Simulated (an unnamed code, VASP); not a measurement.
# MnTeSe (2H MnSeTe monolayer): VASP beside the unnamed code, part 2 of 2

Wanted: the spread between two codes on one cell, functional and k mesh. Of the first pair: The structure shown is the end of the unnamed-code relaxation below.

VASP 6.6.1 and the unnamed code.

So far: The starting structure; the unnamed code: relaxation, PBE.

**3. VASP: single point, PBE, cell relaxed in part, pair 1**

Level of this step: VASP Kohn-Sham DFT of a periodic cell, PBE, VASP PAW PBE potentials, recommended, spin-polarised from a ferromagnetic start (one magnetic atom a cell); plane waves and PAW (Mn_pv, Se, Te) (VASP).

The same cell, functional, mesh and smearing now go to VASP, with its own data sets.

Lines of VASP's logs that name or quote its potential files are left out.

The input, INCAR:

```
SYSTEM = MnTeSe
  PREC = Accurate
  ENCUT = 520
  EDIFF = 1E-6
  ISMEAR = -1
  SIGMA = 0.05
  LREAL = .False.
  LASPH = .True.
  NELM = 150
  ALGO = Normal
  ISIF = 2
  LWAVE = .False.
  LCHARG = .False.
  ISPIN = 2
  MAGMOM = 4 0 0
  LORBIT = 11
  LMAXMIX = 4
  GGA = PE
  NBANDS = 24
```

The input, POSCAR:

```
MnTeSe
1.0
    3.5635609301      0.0000000000      0.0000000000
   -1.7817804650      3.0861342934      0.0000000000
    0.0000000000      0.0000000000     16.4700000000
Mn Se Te
1 1 1
Direct
    0.0000000000      0.0000000000      0.5069961883
    0.3333333333      0.6666666667      0.5920340468
    0.3333333333      0.6666666667      0.4009697649
```

The input, KPOINTS:

```
regular mesh
0
Gamma
  6 6 1
  0 0 0
```

The projector-augmented-wave data sets are Mn_pv, Se and Te (PBE family, release 64).

Command:

```
> mpirun -np 1 vasp_std > vasp.out
```

Numbers of over 12 decimals in the logs are rounded to 6 here.

What it wrote:

```text
[banner, memory and clock lines left out]
POSCAR found type information on POSCAR MnSeTe
 POSCAR found :  3 types and       3 ions
 LDA part: xc-table for (Slater+PW92), standard interpolation
 POSCAR, INCAR and KPOINTS ok, starting setup
 FFT: planning ... GRIDC
 FFT: planning ... GRID_SOFT
 FFT: planning ... GRID
 WAVECAR not read
 entering main loop
N       E                     dE             d eps       ncg     rms          rms(c)
DAV:   1     0.141940669090E+03    0.14194E+03   -0.11975E+04   784   0.822E+02
DAV:   2    -0.570972319727E+01   -0.14765E+03   -0.14098E+03   792   0.199E+02
DAV:   3    -0.174877842126E+02   -0.11778E+02   -0.11655E+02   864   0.548E+01
DAV:   4    -0.178072971702E+02   -0.31951E+00   -0.31941E+00   824   0.970E+00
DAV:   5    -0.178123457033E+02   -0.50485E-02   -0.50483E-02   936   0.113E+00    0.159E+01
DAV:   6    -0.240157609375E+02   -0.62034E+01   -0.89808E+01   808   0.530E+01    0.366E+01
DAV:   7    -0.156942960524E+02    0.83215E+01   -0.35376E+01   768   0.448E+01    0.596E+00
DAV:   8    -0.160026817951E+02   -0.30839E+00   -0.13769E+00   760   0.626E+00    0.354E+00
DAV:   9    -0.159736526735E+02    0.29029E-01   -0.47333E-01   744   0.427E+00    0.156E+00
DAV:  10    -0.160305084867E+02   -0.56856E-01   -0.58324E-02   712   0.128E+00    0.857E-01
DAV:  11    -0.161849910459E+02   -0.15448E+00   -0.69276E-02   736   0.112E+00    0.414E-01
DAV:  12    -0.162603367973E+02   -0.75346E-01   -0.16613E-02   720   0.455E-01    0.278E-01
DAV:  13    -0.163017406802E+02   -0.41404E-01   -0.70912E-03   744   0.266E-01    0.178E-01
DAV:  14    -0.163202450124E+02   -0.18504E-01   -0.30376E-03   760   0.166E-01    0.120E-01
[...]
DAV:  18    -0.163304396682E+02   -0.13415E-03   -0.11391E-05   704   0.152E-02    0.751E-03
DAV:  19    -0.163305899682E+02   -0.15030E-03   -0.11719E-05   696   0.135E-02    0.491E-03
DAV:  20    -0.163306496281E+02   -0.59660E-04   -0.34942E-06   720   0.760E-03    0.284E-03
DAV:  21    -0.163306810616E+02   -0.31433E-04   -0.12312E-06   640   0.397E-03    0.110E-03
DAV:  22    -0.163307000423E+02   -0.18981E-04   -0.55620E-07   584   0.251E-03    0.755E-04
DAV:  23    -0.163307174414E+02   -0.17399E-04   -0.65693E-07   592   0.200E-03    0.674E-04
DAV:  24    -0.163307198288E+02   -0.23874E-05   -0.31945E-08   544   0.701E-04    0.305E-04
DAV:  25    -0.163307207093E+02   -0.88051E-06   -0.12057E-08   472   0.406E-04
   1 F= -.16330721E+02 E0= -.16322828E+02  d E =-.157864E-01  mag=     2.7245
```

Parts of OUTCAR (step 3):

```text
 ion  position               nearest neighbor table
   1  0.000  0.000  0.507-   2 2.49   2 2.49   2 2.49   3 2.70   3 2.70   3 2.70
   2  0.333  0.667  0.592-   1 2.49   1 2.49   1 2.49   3 3.15
   3  0.333  0.667  0.401-   1 2.70   1 2.70   1 2.70   2 3.15

The overall configuration has the point symmetry C_3v.

----------------------------------------------------------------------------------------

  volume of cell :     181.1309

  direct lattice vectors                    reciprocal lattice vectors
     3.563560930  0.000000000  0.000000000     0.280618185  0.162014985  0.000000000
    -1.781780465  3.086134293  0.000000000     0.000000000  0.324029969  0.000000000
     0.000000000  0.000000000 16.470000000     0.000000000  0.000000000  0.060716454

 Following reciprocal coordinates:
            Coordinates               Weight
  0.000000  0.000000  0.000000      1.000000
  0.166667 -0.000000  0.000000      6.000000
  0.333333  0.000000  0.000000      6.000000
  0.500000  0.000000  0.000000      3.000000
  0.166667  0.166667  0.000000      6.000000
  0.333333  0.166667  0.000000     12.000000
  0.333333  0.333333  0.000000      2.000000
   k-points           NKPTS =      7   k-points in BZ     NKDIM =      7   number of bands    NBANDS=     24
   number of dos      NEDOS =    301   number of ions     NIONS =      3
   total plane-waves  NPLWV =  98784
   dimension x,y,z NGX =    28 NGY =   28 NGZ =  126
   dimension x,y,z NGXF=    56 NGYF=   56 NGZF=  252
[...]
1     -50.4514      1.00000
      2     -50.4499      1.00000
      3     -50.3552      1.00000
      4     -13.2648      1.00000
      5     -11.0354      1.00000
      6      -5.5494      1.00000
      7      -5.1433      1.00000
      8      -5.0465      1.00000
      9      -4.4301      1.00000
     10      -3.9843      1.00000
     11      -2.9355      1.00000
     12      -2.9160      1.00000
     13      -2.7860      1.00000
     14      -1.5468      1.00000
     15      -0.7370      0.98451
     16       0.8286      0.00000
     17       3.6277      0.00000
     18       3.8387      0.00000
     19       7.1121      0.00000
     20       7.3278      0.00000
     21       7.7290      0.00000
     22       8.4992      0.00000
     23       8.5489      0.00000
     24       8.9285      0.00000
 Fermi energy:        -0.5294356347

 spin component 2

 k-point     1 :       0.0000    0.0000    0.0000
  band No.  band energies     occupation
      1     -47.4728      1.00000
      2     -47.1796      1.00000
      3     -47.1796      1.00000
      4     -14.6237      1.00000
      5     -13.0007      1.00000
      6      -5.7022      1.00000
      7      -2.5140      1.00000
      8      -2.5140      1.00000
      9      -2.3066      1.00000
     10      -1.3133      1.00000
     11      -1.3133      1.00000
     12       0.2060      0.00000
     13       1.3889      0.00000
     14       1.3889      0.00000
     15       1.8982      0.00000
     16       1.8982      0.00000
     17       3.1665      0.00000
     18       3.9864      0.00000
     19       4.4178      0.00000
     20       5.2488      0.00000
     21       6.6097      0.00000
     22       7.1896      0.00000
     23       7.5274      0.00000
     24       7.5274      0.00000

 k-point     2 :       0.1667   -0.0000    0.0000
  band No.  band energies     occupation
      1     -47.4722      1.00000
      2     -47.1830      1.00000
      3     -47.1804      1.00000
      4     -14.3850      1.00000
      5     -12.7138      1.00000
      6      -5.4035      1.00000
      7      -3.4798      1.00000
      8      -2.5745      1.00000
      9      -2.4004      1.00000
     10      -1.8731      1.00000
     11      -1.5609      1.00000
     12      -0.0267      0.00004
     13       0.6958      0.00000
     14       1.1840      0.00000
     15       1.3272      0.00000
     16       1.6088      0.00000
     17       3.6643      0.00000
     18       4.4435      0.00000
     19       5.1476      0.00000
     20       5.7705      0.00000
     21       6.5190      0.00000
     22       7.2556      0.00000
     23       7.5716      0.00000
     24       8.4708      0.00000

 k-point     3 :       0.3333    0.0000    0.0000
  band No.  band energies     occupation
      1     -47.4710      1.00000
      2     -47.1898      1.00000
      3     -47.1821      1.00000
      4     -13.8439      1.00000
      5     -11.9711      1.00000
      6      -5.2926      1.00000
      7      -4.7012      1.00000
      8      -4.1913      1.00000
      9      -2.8107      1.00000
     10      -1.9102      1.00000
     11      -1.8578      1.00000
     12      -0.5063      0.38614
     13       0.6952      0.00000
     14       0.7644      0.00000
     15       1.1655      0.00000
     16       1.7283      0.00000
     17       4.0913      0.00000
     18       4.9103      0.00000
     19       5.3891      0.00000
     20       5.5982      0.00000
     21       6.0951      0.00000
     22       6.7187      0.00000
     23       7.7387      0.00000
     24       8.5789      0.00000

 k-point     4 :       0.5000    0.0000    0.0000
  band No.  band energies     occupation
      1     -47.4704      1.00000
      2     -47.1932      1.00000
      3     -47.1829      1.00000
      4     -13.5300      1.00000
      5     -11.4358      1.00000
      6      -6.3238      1.00000
      7      -5.1073      1.00000
      8      -4.2593      1.00000
      9      -2.9665      1.00000
     10      -1.9555      1.00000
     11      -1.8716      1.00000
     12      -0.5828      0.74403
     13       0.5905      0.00000
     14       0.7332      0.00000
     15       1.4623      0.00000
     16       1.7663      0.00000
     17       3.0505      0.00000
     18       4.9411      0.00000
     19       5.4886      0.00000
     20       6.0423      0.00000
     21       6.9644      0.00000
     22       7.4850      0.00000
     23       7.7497      0.00000
     24       8.1744      0.00000

 k-point     5 :       0.1667    0.1667    0.0000
  band No.  band energies     occupation
      1     -47.4713      1.00000
      2     -47.1875      1.00000
      3     -47.1823      1.00000
      4     -13.9907      1.00000
      5     -12.1903      1.00000
      6      -4.9124      1.00000
      7      -4.5813      1.00000
      8      -3.5053      1.00000
      9      -2.9772      1.00000
     10      -2.3785      1.00000
     11      -1.7566      1.00000
     12      -0.3231      0.01588
     13       0.4848      0.00000
     14       0.7863      0.00000
     15       1.0525      0.00000
     16       1.5954      0.00000
     17       4.4354      0.00000
     18       5.1705      0.00000
     19       5.5702      0.00000
     20       6.1114      0.00000
     21       6.6782      0.00000
     22       7.3953      0.00000
     23       7.7460      0.00000
     24       7.8700      0.00000

 k-point     6 :       0.3333    0.1667    0.0000
  band No.  band energies     occupation
      1     -47.4704      1.00000
      2     -47.1915      1.00000
      3     -47.1846      1.00000
      4     -13.5407      1.00000
      5     -11.4673      1.00000
      6      -5.7928      1.00000
      7      -4.7532      1.00000
      8      -4.2804      1.00000
      9      -3.4898      1.00000
     10      -3.1231      1.00000
     11      -1.8309      1.00000
     12      -0.3485      0.02611
     13       0.5979      0.00000
     14       0.7531      0.00000
     15       1.1110      0.00000
     16       1.5794      0.00000
     17       3.7303      0.00000
     18       5.9320      0.00000
     19       6.1490      0.00000
     20       6.3075      0.00000
     21       7.0219      0.00000
     22       7.3639      0.00000
     23       7.7411      0.00000
     24       8.0589      0.00000

------------------------ aborting loop because EDIFF is reached ----------------------------------------

  FORCE on cell =-STRESS in cart. coord.  units (eV):
  Direction    XX          YY          ZZ          XY          YZ          ZX
  --------------------------------------------------------------------------------------
  augment    67.94805    67.94807    66.84395     0.00002     0.00000    -0.00000
  -------------------------------------------------------------------------------------
  Total        0.0279633      0.0279633     -0.0006504      0.0000000     -0.0000000     -0.0000000
  in kB        0.2473470      0.2473470     -0.0057531      0.0000000     -0.0000000     -0.0000000
  external PRESSURE =       0.1629803 kB  Pullay stress =       0.0000000 kB

 VOLUME and BASIS-vectors are now :
 -----------------------------------------------------------------------------
  energy-cutoff  :      520.00
  volume of cell :      181.13
      direct lattice vectors                 reciprocal lattice vectors
     3.563560930  0.000000000  0.000000000     0.280618185  0.162014985  0.000000000
    -1.781780465  3.086134293  0.000000000     0.000000000  0.324029969  0.000000000
     0.000000000  0.000000000 16.470000000     0.000000000  0.000000000  0.060716454

 POSITION                                       TOTAL-FORCE (eV/Angst)
 -----------------------------------------------------------------------------------
      0.00000      0.00000      8.35023        -0.000000      0.000000     -0.020534
     -0.00000      2.05742      9.75080         0.000000     -0.000000      0.013779
     -0.00000      2.05742      6.60397         0.000000     -0.000000      0.006755
 -----------------------------------------------------------------------------------
    total drift:                               -0.000000      0.000000     -0.003006

  FREE ENERGIE OF THE ION-ELECTRON SYSTEM (eV)
  ---------------------------------------------------
  free  energy   TOTEN  =       -16.3307207093 eV

  energy  without entropy=      -16.3149343349  energy(sigma->0) =      -16.32282752

 total charge
# of ion       s       p       d       tot
------------------------------------------
    1        0.281   6.262   5.042  11.586
    2        1.477   2.286   0.041   3.805
    3        1.397   1.918   0.047   3.362
--------------------------------------------------
tot          3.156  10.466   5.130  18.752

 magnetization (x)
# of ion       s       p       d       tot
------------------------------------------
    1        0.035   0.035   2.898   2.968
    2        0.001  -0.136   0.006  -0.129
    3       -0.000  -0.163   0.001  -0.162
--------------------------------------------------
tot          0.035  -0.264   2.905   2.677

[... 1 further part left out ...]
```

The cell holds one magnetic atom, so no antiferromagnetic order fits into it.

**4. Comparison**

Known differences besides the potentials themselves: the data sets hold 47 valence electrons in the unnamed code (on its PAW soft_1 files) and 25 in VASP; the cutoff is 420 eV in the unnamed code and 520 eV in VASP; the unnamed code's pressure holds a Pulay correction, VASP's none; site moments are counted in spheres of each program's own size. Total energies have different zeros and are not compared.

Compared:

| quantity | unnamed code | VASP | difference |
| --- | --- | --- | --- |
| pressure (GPa) | 0.00 | 0.02 | -0.01 |
| total moment (μB) | 2.72 | 2.72 | 0.00 |
| moment on Mn1 (μB) | 2.89 | 2.97 | -0.08 |
| moment on Te3 (μB) | -0.14 | -0.16 | +0.02 |
| moment on Se2 (μB) | -0.12 | -0.13 | +0.01 |

The largest component of a force difference here is 10 meV/Å. Where the cell holds vacuum, a pressure given here is an average over it and none of the material.

**5. The unnamed code: relaxation, PBE**

The two programs are compared at the cell with which this relaxation starts, whose forces are those of its first step.

The structure compared here is the start of the unnamed-code relaxation; VASP solves that cell, so the two are compared at the walk's first step.

This is the run of step 2 again, met here at its other cell.

**6. VASP: single point, PBE, start cell, pair 2**

The same cell, functional, mesh and smearing now go to VASP, with its own data sets.

The input, INCAR:

```
  PREC = Accurate
  ENCUT = 520
  EDIFF = 1E-7
  ISMEAR = -1
  SIGMA = 0.05
  LREAL = F
  LASPH = T
  NELM = 150
  ALGO = Normal
  ISIF = 2
  LWAVE = F
  LCHARG = T
  ISPIN = 2
  MAGMOM = 4 0 0
  LORBIT = 11
  LMAXMIX = 4
  GGA = PE
  LELF = T
  LVHAR = T
  NBANDS = 24
```

The input, POSCAR:

```
MnTeSe
1.0
    3.4143200000      0.0000000000      0.0000000000
   -1.7071600000      2.9568880000      0.0000000000
    0.0000000000      0.0000000000     16.4700000000
Mn Se Te
1 1 1
Direct
    0.0000000000      0.0000000000      0.5054117500
    0.3333333300      0.6666666700      0.6024935200
    0.3333333300      0.6666666700      0.3920947300
```

The input, KPOINTS:

```
regular mesh
0
Gamma
  6 6 1
```

Command:

```
> mpirun -np 1 vasp_std > vasp.out
```

What it wrote:

```text
[... set-up lines as in an earlier step ...]
 entering main loop
N       E                     dE             d eps       ncg     rms          rms(c)
DAV:   1     0.140954878547E+03    0.14095E+03   -0.11927E+04   784   0.830E+02
DAV:   2    -0.548499467370E+01   -0.14644E+03   -0.13896E+03   752   0.199E+02
DAV:   3    -0.173448285282E+02   -0.11860E+02   -0.11696E+02   872   0.558E+01
DAV:   4    -0.176636477231E+02   -0.31882E+00   -0.31871E+00   888   0.977E+00
[...]
DAV:  27    -0.161518477872E+02   -0.24357E-06   -0.47648E-09   552   0.210E-04    0.806E-05
DAV:  28    -0.161518481880E+02   -0.40080E-06   -0.16193E-08   592   0.312E-04    0.773E-05
DAV:  29    -0.161518482798E+02   -0.91820E-07   -0.23002E-09   528   0.129E-04
   1 F= -.16151848E+02 E0= -.16140677E+02  d E =-.223431E-01  mag=     2.5814
```

From OUTCAR (step 6):

```text
 POSITION                                       TOTAL-FORCE (eV/Angst)
 -----------------------------------------------------------------------------------
      0.00000      0.00000      8.32413        -0.000000      0.000000      0.492154
     -0.00000      1.97126      9.92307        -0.000000     -0.000000     -1.071059
     -0.00000      1.97126      6.45780         0.000000     -0.000000      0.578904
 -----------------------------------------------------------------------------------
    total drift:                                0.000010     -0.000003      0.000327

  FREE ENERGIE OF THE ION-ELECTRON SYSTEM (eV)
  ---------------------------------------------------
  free  energy   TOTEN  =       -16.1518482798 eV

  energy  without entropy=      -16.1295051526  energy(sigma->0) =      -16.14067672

 magnetization (x)
# of ion       s       p       d       tot
------------------------------------------
    1        0.030   0.022   2.818   2.870
    2       -0.000  -0.156   0.003  -0.153
    3       -0.001  -0.153  -0.000  -0.154
--------------------------------------------------
tot          0.029  -0.286   2.820   2.563
```

With spin, VASP writes an ELF for each channel.

**7. Comparison**

What differs besides the data sets and the points named for the pairs above, as far as they apply: the data sets hold 47 valence electrons in the unnamed code (on its PAW soft_1 files) and 25 in VASP. Total energies have different zeros and are not compared.

Forces (eV/Å; atoms numbered as in POSCAR):

| atom | unnamed code x, y, z | VASP x, y, z |
| --- | --- | --- |
| Mn1 | 0.000, 0.000, 0.498 | 0.000, 0.000, 0.492 |
| Se2 | 0.000, 0.000, -1.090 | 0.000, 0.000, -1.071 |
| Te3 | 0.000, 0.000, 0.591 | 0.000, 0.000, 0.579 |

The forces differ by 7.7 meV/Å r.m.s., which is 1.8 % of the r.m.s. force of 0.438 eV/Å (both taken over all components). Moments aren't recorded for both runs of this pair, so they may hold unlike magnetic states. Where the cell holds vacuum, a pressure given here is an average over it and none of the material.

**8. Outcome**

| Item | Value |
| --- | --- |
| difference in total moment (single point, PBE, cell relaxed in part, pair 1) | -0.0019 μB |
| r.m.s. force difference (single point, PBE, start cell, pair 2) | 1.8 % of the r.m.s. force |

What this shows: The r.m.s. force difference is 1.8 % of the r.m.s. force (single point, PBE, start cell, pair 2), within the 3 % picked in this series as the mark of a large difference. The data sets hold unlike numbers of valence electrons (47 in the unnamed code and 25 in VASP), so part of the differences may come from the potentials. How closely two codes agree says nothing of how well the functional describes the real material.

[Lines on the potential files, build, host, timing and source positions are cut from VASP's logs without a mark.]

[Logs are printed without paths, hosts, clocks, repeated set-up lines and the standing remarks that a program may print on its own settings, such as how far it seeks lower states.]

[Hosts, paths, dates, database ids (printed as entryN), source tags and the programs' standing remarks are cut or masked in the printed files.]

[VASP runs that did not converge can be left out without a line of their own.]
